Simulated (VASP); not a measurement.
All values below come from PBE GGA, VASP's PBE PAW potentials (set 64) (plane waves; VASP).

Input for VASP

**INCAR**
```
SYSTEM = Cd31Te32
PREC = Normal
ENCUT = 400
EDIFF = 1E-5
NELM = 100
ALGO = Fast
LREAL = Auto
LASPH = .TRUE.
ISMEAR = 0
SIGMA = 0.05
GGA = PE
LMAXMIX = 4
LWAVE = .TRUE.
LCHARG = .FALSE.
NELMIN = 4
ISYM = 0
NELECT = 562.0
IBRION = 2
ISIF = 2
NSW = 60
EDIFFG = -0.03
```

KPOINTS:
```
Automatic mesh
0
Gamma
1 1 1
0 0 0
```

POSCAR:
```
Cd31Te32
1
   13.2498873591     0.0000000000     0.0000000000
    0.0000000000    13.2498873591    -0.0000000000
   -0.0000000000    -0.0000000000    13.2498873591
Cd Te
31 32
Direct
  0.5000000000   0.0000000000   0.0000000000
  0.7500000000   0.2500000000   0.0000000000
  0.7500000000   0.0000000000   0.2500000000
  0.0000000000   0.0000000000   0.0000000000
  0.2500000000   0.2500000000   0.0000000000
  0.5000000000   0.5000000000   0.0000000000
  0.7500000000   0.7500000000   0.0000000000
  0.2500000000   0.0000000000   0.2500000000
  0.5000000000   0.2500000000   0.2500000000
  0.7500000000   0.5000000000   0.2500000000
  0.5000000000   0.0000000000   0.5000000000
  0.7500000000   0.2500000000   0.5000000000
  0.7500000000   0.0000000000   0.7500000000
  0.0000000000   0.5000000000   0.0000000000
  0.2500000000   0.7500000000   0.0000000000
  0.0000000000   0.2500000000   0.2500000000
  0.2500000000   0.5000000000   0.2500000000
  0.5000000000   0.7500000000   0.2500000000
  0.0000000000   0.0000000000   0.5000000000
  0.2500000000   0.2500000000   0.5000000000
  0.7500000000   0.7500000000   0.5000000000
  0.2500000000   0.0000000000   0.7500000000
  0.5000000000   0.2500000000   0.7500000000
  0.7500000000   0.5000000000   0.7500000000
  0.0000000000   0.7500000000   0.2500000000
  0.0000000000   0.5000000000   0.5000000000
  0.2500000000   0.7500000000   0.5000000000
  0.0000000000   0.2500000000   0.7500000000
  0.2500000000   0.5000000000   0.7500000000
  0.5000000000   0.7500000000   0.7500000000
  0.0000000000   0.7500000000   0.7500000000
  0.6250000000   0.1250000000   0.1250000000
  0.8750000000   0.3750000000   0.1250000000
  0.8750000000   0.1250000000   0.3750000000
  0.1250000000   0.1250000000   0.1250000000
  0.3750000000   0.3750000000   0.1250000000
  0.6250000000   0.6250000000   0.1250000000
  0.8750000000   0.8750000000   0.1250000000
  0.3750000000   0.1250000000   0.3750000000
  0.6253600000   0.3786060000   0.3780660000
  0.8750000000   0.6250000000   0.3750000000
  0.6250000000   0.1250000000   0.6250000000
  0.8750000000   0.3750000000   0.6250000000
  0.8750000000   0.1250000000   0.8750000000
  0.1250000000   0.6250000000   0.1250000000
  0.3750000000   0.8750000000   0.1250000000
  0.1250000000   0.3750000000   0.3750000000
  0.3758160000   0.6264730000   0.3753110000
  0.6250000000   0.8750000000   0.3750000000
  0.1250000000   0.1250000000   0.6250000000
  0.3759370000   0.3786140000   0.6262780000
  0.6245900000   0.6228740000   0.6279760000
  0.8750000000   0.8750000000   0.6250000000
  0.3750000000   0.1250000000   0.8750000000
  0.6250000000   0.3750000000   0.8750000000
  0.8750000000   0.6250000000   0.8750000000
  0.1250000000   0.8750000000   0.3750000000
  0.1250000000   0.6250000000   0.6250000000
  0.3750000000   0.8750000000   0.6250000000
  0.1250000000   0.3750000000   0.8750000000
  0.3750000000   0.6250000000   0.8750000000
  0.6250000000   0.8750000000   0.8750000000
  0.1250000000   0.8750000000   0.8750000000
```

POTCAR, in this order: Cd Te (PBE.64 set). Program: vasp_gam.

Output

### OSZICAR
```
...
DAV:   1    -0.152199453728E+03    0.14436E-03   -0.44902E-01   712   0.983E-01    0.119E-01
RMM:   2    -0.152199673739E+03   -0.22001E-03   -0.25500E-03   676   0.860E-02    0.305E-02
RMM:   3    -0.152199706120E+03   -0.32381E-04   -0.36244E-04   660   0.325E-02    0.174E-02
RMM:   4    -0.152199707565E+03   -0.14450E-05   -0.53197E-05   532   0.125E-02
   6 F= -.15219971E+03 E0= -.15216115E+03  d E =-.888584E-01
       N       E                     dE             d eps       ncg     rms          rms(c)
DAV:   1    -0.152210762214E+03   -0.11056E-01   -0.84603E+00   696   0.438E+00    0.458E-01
RMM:   2    -0.152215991899E+03   -0.52297E-02   -0.59322E-02   676   0.398E-01    0.149E-01
RMM:   3    -0.152216766255E+03   -0.77436E-03   -0.81931E-03   677   0.152E-01    0.136E-01
RMM:   4    -0.152216803052E+03   -0.36797E-04   -0.12528E-03   682   0.580E-02    0.108E-01
RMM:   5    -0.152216782175E+03    0.20877E-04   -0.28329E-04   652   0.277E-02    0.385E-02
RMM:   6    -0.152216790450E+03   -0.82743E-05   -0.59378E-05   539   0.119E-02
   7 F= -.15221679E+03 E0= -.15217823E+03  d E =-.170829E-01
       N       E                     dE             d eps       ncg     rms          rms(c)
DAV:   1    -0.152193254422E+03    0.23528E-01   -0.76179E+01   680   0.131E+01    0.138E+00
RMM:   2    -0.152241414270E+03   -0.48160E-01   -0.54537E-01   676   0.122E+00    0.462E-01
RMM:   3    -0.152248487903E+03   -0.70736E-02   -0.74930E-02   678   0.453E-01    0.419E-01
RMM:   4    -0.152248791871E+03   -0.30397E-03   -0.10611E-02   682   0.172E-01    0.340E-01
RMM:   5    -0.152248616307E+03    0.17556E-03   -0.29216E-03   676   0.871E-02    0.101E-01
RMM:   6    -0.152248697714E+03   -0.81407E-04   -0.50592E-04   685   0.344E-02    0.584E-02
RMM:   7    -0.152248669181E+03    0.28533E-04   -0.12975E-04   616   0.170E-02    0.257E-02
RMM:   8    -0.152248671496E+03   -0.23147E-05   -0.77424E-05   572   0.125E-02
   8 F= -.15224867E+03 E0= -.15221011E+03  d E =-.489639E-01
       N       E                     dE             d eps       ncg     rms          rms(c)
DAV:   1    -0.152001256634E+03    0.24741E+00   -0.30639E+02   684   0.263E+01    0.284E+00
RMM:   2    -0.152205505837E+03   -0.20425E+00   -0.23039E+00   676   0.265E+00    0.976E-01
RMM:   3    -0.152233766026E+03   -0.28260E-01   -0.30163E-01   678   0.919E-01    0.854E-01
RMM:   4    -0.152235266784E+03   -0.15008E-02   -0.42627E-02   684   0.351E-01    0.719E-01
RMM:   5    -0.152234380020E+03    0.88676E-03   -0.11492E-02   676   0.174E-01    0.232E-01
RMM:   6    -0.152234753919E+03   -0.37390E-03   -0.23163E-03   696   0.738E-02    0.124E-01
RMM:   7    -0.152234638036E+03    0.11588E-03   -0.73159E-04   678   0.408E-02    0.407E-02
RMM:   8    -0.152234663671E+03   -0.25635E-04   -0.23032E-04   650   0.231E-02    0.371E-02
RMM:   9    -0.152234655475E+03    0.81958E-05   -0.53668E-05   534   0.112E-02
   9 F= -.15223466E+03 E0= -.15219612E+03  d E =-.349479E-01
       N       E                     dE             d eps       ncg     rms          rms(c)
DAV:   1    -0.152158253534E+03    0.76410E-01   -0.13520E+02   676   0.176E+01    0.190E+00
RMM:   2    -0.152243320377E+03   -0.85067E-01   -0.95895E-01   676   0.166E+00    0.625E-01
RMM:   3    -0.152255457836E+03   -0.12137E-01   -0.12808E-01   677   0.603E-01    0.572E-01
RMM:   4    -0.152256119676E+03   -0.66184E-03   -0.19481E-02   684   0.231E-01    0.470E-01
RMM:   5    -0.152255778919E+03    0.34076E-03   -0.49910E-03   676   0.114E-01    0.139E-01
RMM:   6    -0.152255948094E+03   -0.16917E-03   -0.95018E-04   693   0.476E-02    0.715E-02
RMM:   7    -0.152255901674E+03    0.46420E-04   -0.23097E-04   639   0.225E-02    0.263E-02
RMM:   8    -0.152255906711E+03   -0.50373E-05   -0.15583E-04   625   0.177E-02    0.188E-02
RMM:   9    -0.152255905829E+03    0.88251E-06   -0.17603E-05   413   0.673E-03
  10 F= -.15225591E+03 E0= -.15221735E+03  d E =-.561983E-01
       N       E                     dE             d eps       ncg     rms          rms(c)
DAV:   1    -0.152263477724E+03   -0.75710E-02   -0.11107E+01   696   0.532E+00    0.736E-01
RMM:   2    -0.152274089528E+03   -0.10612E-01   -0.12093E-01   676   0.518E-01    0.223E-01
RMM:   3    -0.152275695845E+03   -0.16063E-02   -0.16558E-02   680   0.198E-01    0.208E-01
RMM:   4    -0.152275765139E+03   -0.69294E-04   -0.18720E-03   680   0.739E-02    0.170E-01
RMM:   5    -0.152275717233E+03    0.47906E-04   -0.62713E-04   676   0.387E-02    0.467E-02
RMM:   6    -0.152275733146E+03   -0.15913E-04   -0.11774E-04   566   0.159E-02    0.211E-02
RMM:   7    -0.152275726623E+03    0.65230E-05   -0.31092E-05   443   0.772E-03
  11 F= -.15227573E+03 E0= -.15223716E+03  d E =-.198208E-01
       N       E                     dE             d eps       ncg     rms          rms(c)
DAV:   1    -0.152274621028E+03    0.11121E-02   -0.95175E+00   696   0.492E+00    0.681E-01
RMM:   2    -0.152283731926E+03   -0.91109E-02   -0.10385E-01   676   0.479E-01    0.209E-01
RMM:   3    -0.152285106785E+03   -0.13749E-02   -0.14209E-02   680   0.183E-01    0.196E-01
RMM:   4    -0.152285163922E+03   -0.57138E-04   -0.15998E-03   680   0.683E-02    0.161E-01
RMM:   5    -0.152285121290E+03    0.42632E-04   -0.55222E-04   676   0.361E-02    0.433E-02
RMM:   6    -0.152285134952E+03   -0.13661E-04   -0.10083E-04   547   0.147E-02    0.201E-02
RMM:   7    -0.152285128836E+03    0.61156E-05   -0.28690E-05   439   0.743E-03
  12 F= -.15228513E+03 E0= -.15224656E+03  d E =-.292230E-01
       N       E                     dE             d eps       ncg     rms          rms(c)
DAV:   1    -0.152241144948E+03    0.43990E-01   -0.38035E+01   676   0.983E+00    0.134E+00
RMM:   2    -0.152277824011E+03   -0.36679E-01   -0.42122E-01   676   0.966E-01    0.415E-01
RMM:   3    -0.152283346213E+03   -0.55222E-02   -0.57397E-02   680   0.367E-01    0.378E-01
RMM:   4    -0.152283605543E+03   -0.25933E-03   -0.65154E-03   683   0.137E-01    0.316E-01
RMM:   5    -0.152283436184E+03    0.16936E-03   -0.20859E-03   676   0.705E-02    0.901E-02
RMM:   6    -0.152283497362E+03   -0.61177E-04   -0.39907E-04   693   0.295E-02    0.448E-02
RMM:   7    -0.152283476312E+03    0.21049E-04   -0.12326E-04   641   0.153E-02    0.200E-02
RMM:   8    -0.152283479449E+03   -0.31360E-05   -0.38000E-05   473   0.937E-03
  13 F= -.15228348E+03 E0= -.15224492E+03  d E =-.275736E-01
       N       E                     dE             d eps       ncg     rms          rms(c)
DAV:   1    -0.152275001669E+03    0.84746E-02   -0.11946E+01   680   0.551E+00    0.805E-01
RMM:   2    -0.152286270216E+03   -0.11269E-01   -0.12888E-01   676   0.534E-01    0.235E-01
RMM:   3    -0.152287990612E+03   -0.17204E-02   -0.17527E-02   680   0.205E-01    0.223E-01
RMM:   4    -0.152288067604E+03   -0.76992E-04   -0.19781E-03   680   0.761E-02    0.179E-01
RMM:   5    -0.152288030533E+03    0.37071E-04   -0.67109E-04   676   0.398E-02    0.489E-02
RMM:   6    -0.152288055539E+03   -0.25006E-04   -0.12082E-04   581   0.165E-02    0.228E-02
RMM:   7    -0.152288050620E+03    0.49198E-05   -0.41144E-05   472   0.885E-03
  14 F= -.15228805E+03 E0= -.15224949E+03  d E =-.321448E-01
       N       E                     dE             d eps       ncg     rms          rms(c)
DAV:   1    -0.152288224790E+03   -0.16925E-03   -0.62712E+00   696   0.399E+00    0.495E-01
RMM:   2    -0.152292440958E+03   -0.42162E-02   -0.49478E-02   676   0.378E-01    0.126E-01
RMM:   3    -0.152293083743E+03   -0.64279E-03   -0.67932E-03   676   0.145E-01    0.111E-01
RMM:   4    -0.152293135577E+03   -0.51833E-04   -0.10867E-03   684   0.561E-02    0.919E-02
RMM:   5    -0.152293119593E+03    0.15984E-04   -0.23468E-04   676   0.266E-02    0.266E-02
RMM:   6    -0.152293126445E+03   -0.68528E-05   -0.53377E-05   518   0.118E-02
  15 F= -.15229313E+03 E0= -.15225456E+03  d E =-.507583E-02
```

File OUTCAR:
```
------------------------ aborting loop because EDIFF is reached ----------------------------------------
  FORCE on cell =-STRESS in cart. coord.  units (eV):
  Direction    XX          YY          ZZ          XY          YZ          ZX
  --------------------------------------------------------------------------------------
  Total      -24.3587448    -24.3765022    -24.3815244      0.0048843     -0.0041208      0.0256059
  in kB      -16.7775650    -16.7897957    -16.7932549      0.0033641     -0.0028383      0.0176366
  external PRESSURE =     -16.7868719 kB  Pullay stress =       0.0000000 kB
  volume of cell :     2326.14
      direct lattice vectors                 reciprocal lattice vectors
    13.249887359  0.000000000  0.000000000     0.075472340  0.000000000  0.000000000
     0.000000000 13.249887359  0.000000000     0.000000000  0.075472340  0.000000000
     0.000000000  0.000000000 13.249887359     0.000000000  0.000000000  0.075472340
  FREE ENERGIE OF THE ION-ELECTRON SYSTEM (eV)
  ---------------------------------------------------
  free  energy   TOTEN  =      -152.2931264454 eV

  energy  without entropy=     -152.2159958340  energy(sigma->0) =     -152.25456114

 reached required accuracy - stopping structural energy minimisation
```
(Selected blocks of OUTCAR.)

CONTCAR:
```
Cd31Te32
   1.00000000000000
    13.2498873591000006    0.0000000000000000    0.0000000000000000
     0.0000000000000000   13.2498873591000006    0.0000000000000000
     0.0000000000000000    0.0000000000000000   13.2498873591000006
  Cd              Te
    31    32
Direct
     0.5000096190701772    0.0004568574956369    0.0001162611467728
     0.7493267145076898    0.2505045831870264    0.9994848414303135
     0.7491097451848392    0.9991115728202206    0.2510227119334598
     0.0000325369568153    0.0000518760104925    0.0000956836486069
     0.2510704508958771    0.2509281083301320    0.0011496521792819
     0.4999993478453939    0.4999298642272139    0.0002870660007068
     0.7493317578158710    0.7495079829141097    0.0009091490017349
     0.2509060950138226    0.0012769590880438    0.2509467063507352
     0.5055636190340951    0.2539786095456184    0.2539395554991544
     0.7462056265118787    0.4942506142965438    0.2541279591242988
     0.5000400469103723    0.0002331599226862    0.4998928731180253
     0.7460016017223249    0.2541659769980539    0.4942647370483067
     0.7489746866593779    0.0010707693386034    0.7490174490206689
     0.0000499640194085    0.4999126654407473    0.0002790950827796
     0.2505643474691555    0.7494834113091946    0.9993259374461122
     0.0010741270606683    0.2509322332907262    0.2510766004094453
     0.2541281736966881    0.5059411413750133    0.2541585177123047
     0.4946274856192145    0.7462477802640599    0.2539540451241587
     0.9998763318866934    0.0001984494680474    0.4999152457177303
     0.2538673252364844    0.2540195348548271    0.5057146887776891
     0.7461527696282276    0.7459656258025383    0.5061923100437652
     0.2507716301931339    0.9992768411803837    0.7492260910237303
     0.4940938726366827    0.2541901719795901    0.7459033793239804
     0.7460250347021065    0.5054125752374745    0.7463464022154028
     0.9990213325942489    0.7492605120726139    0.2509826443253713
     0.0000066903624266    0.5000864183746468    0.4999384698390243
     0.2539707985825633    0.7463260263357621    0.4944409749635154
     0.9993604816583591    0.2506309049697817    0.7493726620518180
     0.2539959519897072    0.4943920388176105    0.7461296201675107
     0.5057738095342735    0.7459014858220920    0.7462856078674268
     0.0008008017999171    0.7495063311572879    0.7492696800341002
     0.6252558620241497    0.1251382134629658    0.1255201338404688
     0.8749240157470248    0.3746538348415235    0.1254353962609900
     0.8747894856713297    0.1252939136318308    0.3747269631795903
     0.1249927665120050    0.1251236837740018    0.1250340629899728
     0.3752310520764256    0.3753332890340880    0.1270332122434554
     0.6250542659366745    0.6247825635997565    0.1268041033062179
     0.8751085755715773    0.8752616055643502    0.1251768066412273
     0.3752275580861953    0.1270913616978453    0.3753234793928983
     0.6165300460735896    0.3834772068499173    0.3833399546789102
     0.8731772579906091    0.6248660706689796    0.3753628715395931
     0.6246874116395056    0.1270101899192380    0.6247305653800982
     0.8735429478867526    0.3750204285217600    0.6249102940484300
     0.8749985455457950    0.1247469984555280    0.8751154466710479
     0.1250912469871961    0.6253688771912403    0.1253895248027419
     0.3747929073841695    0.8751009346069157    0.1253313793632872
     0.1268988429432520    0.3754126159268125    0.3752818854126058
     0.3833123759119777    0.6171652951132098    0.3832357445076377
     0.6250389480811037    0.8732705748896856    0.3756266005086109
     0.1252610580029224    0.1251071668209466    0.6252182651170386
     0.3832978797254183    0.3836337416867345    0.6164541780889545
     0.6166718735632664    0.6164215935237382    0.6170341518189706
     0.8748637339738489    0.8751359706369988    0.6253728130120136
     0.3746850725295811    0.1253130335858414    0.8748487102456745
     0.6247883997699758    0.3748473460653544    0.8736401410353042
     0.8749172175197915    0.6253164745124551    0.8749037335870740
     0.1251817664714494    0.8750662142482850    0.3747155408426374
     0.1266729939503997    0.6249387075916203    0.6248775041062248
     0.3754039883245500    0.8735241846772048    0.6248558624361994
     0.1253391311246453    0.3747313802351218    0.8749874557472487
     0.3750011422020131    0.6248839885357728    0.8736617041384227
     0.6252616641761513    0.8750554264223342    0.8748771201034340
     0.1249701897981583    0.8753230317811610    0.8750387773250844
```

OUTCAR:
```
 val. band max:        1.3278617889   @ k =   0.0000   0.0000   0.0000

 cond. band min:       1.7287152454   @ k =   0.0000   0.0000   0.0000


 Fermi energy:         1.7136353037

 k-point     1 :       0.0000    0.0000    0.0000
  band No.  band energies     occupation
      1      -9.1285      2.00000
      2      -8.9242      2.00000
      3      -8.9221      2.00000
      4      -8.9215      2.00000
      5      -8.9206      2.00000
      6      -8.9188      2.00000
      7      -8.8946      2.00000
      8      -8.8519      2.00000
      9      -8.8513      2.00000
     10      -8.8494      2.00000
     11      -8.8164      2.00000
     12      -8.8141      2.00000
     13      -8.8138      2.00000
     14      -8.8113      2.00000
     15      -8.7956      2.00000
     16      -8.7940      2.00000
     17      -8.7921      2.00000
     18      -8.7656      2.00000
     19      -8.7646      2.00000
     20      -8.7278      2.00000
     21      -8.7245      2.00000
     22      -8.7233      2.00000
     23      -8.6831      2.00000
     24      -8.6813      2.00000
     25      -8.6796      2.00000
     26      -8.6635      2.00000
     27      -8.6620      2.00000
     28      -8.6601      2.00000
     29      -8.5476      2.00000
     30      -8.4384      2.00000
     31      -8.4360      2.00000
     32      -8.4354      2.00000
     33      -6.4340      2.00000
     34      -6.4337      2.00000
     35      -6.4334      2.00000
     36      -6.4145      2.00000
     37      -6.4145      2.00000
     38      -6.4141      2.00000
     39      -6.3971      2.00000
     40      -6.3968      2.00000
     41      -6.3966      2.00000
     42      -6.3954      2.00000
     43      -6.3946      2.00000
     44      -6.3926      2.00000
     45      -6.3923      2.00000
     46      -6.3918      2.00000
     47      -6.3826      2.00000
     48      -6.3823      2.00000
     49      -6.3819      2.00000
     50      -6.3736      2.00000
     51      -6.3736      2.00000
...
```

The cell is charged, with a uniform compensating background, and its energy and pressure are not corrected for this. The supercell is sampled at Γ alone, which is coarse: total energies, pressure and levels can be off, energies of defects by several tenths of an eV. Unless said otherwise, spin-orbit coupling is left out, though it shifts the bands of the heavy elements here.

The cell is a supercell with a defect, built from CdTe (zinc blende): vac_Cd, charge +2. The run is not spin-polarised, so no state with unpaired spins was tried. The "cond. band min" at 1.7287 eV is not the conduction band edge: it is a threefold level of the vacancy (bands 281 to 283), which the smearing fills with about 0.67 electrons per band. The distance to the "val. band max" is thus no band gap, and such even filling can hide a Jahn-Teller distortion.
